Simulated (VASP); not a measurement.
Here is the system:

```
Hf
1.0
    1.59597    -2.76430     0.00000
    1.59597     2.76430     0.00000
    0.00000     0.00000     5.04130
Hf
2
Direct
  0.33333   0.66667   0.25000
  0.66667   0.33333   0.75000
```

All values below come from r2SCAN meta-GGA, VASP's PBE PAW potentials (set 64) (plane waves; VASP). Run with 480 eV cut-off, 18×18×10 Γ-centred mesh, first-order Methfessel-Paxton smearing of 0.10 eV, potentials Hf_pv.

Each row applies one change to this cell, which was relaxed at other settings and keeps the small stress of the first row; at a fixed cut-off the stress holds a Pulay part, so it need not integrate to ΔE exactly. Stress is in GPa, positive when the cell is compressed.

| change | ΔE (meV/atom) | σxx | σyy | σzz | largest shear component, with its sign (GPa) | largest force (eV/Å) |
|---|---|---|---|---|---|---|
| none | 0.0 | 0.09 | 0.09 | -0.25 | 0.00 | 0.000 |
| isotropic strain of +0.5 % | 1.7 | -1.56 | -1.56 | -1.90 | 0.00 | 0.000 |
| isotropic strain of -0.5 % | 1.8 | 1.83 | 1.83 | 1.49 | 0.00 | 0.000 |
| isotropic strain of +1.0 % | 6.8 | -3.11 | -3.11 | -3.49 | 0.00 | 0.000 |
| isotropic strain of -1.0 % | 7.2 | 3.65 | 3.65 | 3.31 | 0.00 | 0.000 |
| isotropic strain of +1.5 % | 15.3 | -4.59 | -4.59 | -4.98 | 0.00 | 0.000 |
| isotropic strain of -1.5 % | 16.4 | 5.57 | 5.57 | 5.26 | 0.00 | 0.000 |
| isotropic strain of +2.0 % | 27.0 | -5.99 | -5.99 | -6.39 | 0.00 | 0.000 |
| isotropic strain of -2.0 % | 29.4 | 7.58 | 7.58 | 7.33 | 0.00 | 0.000 |
| isotropic strain of +2.5 % | 41.7 | -7.31 | -7.31 | -7.70 | 0.00 | 0.000 |
| isotropic strain of -2.5 % | 46.5 | 9.69 | 9.69 | 9.54 | 0.00 | 0.000 |
| isotropic strain of +3.0 % | 59.4 | -8.56 | -8.56 | -8.94 | 0.00 | 0.000 |
| isotropic strain of -3.0 % | 67.7 | 11.90 | 11.90 | 11.89 | 0.00 | 0.000 |

Failed runs are left out, and for metals the shear rows, which the mesh's noise covers.

The compound is Hf in the hcp structure.
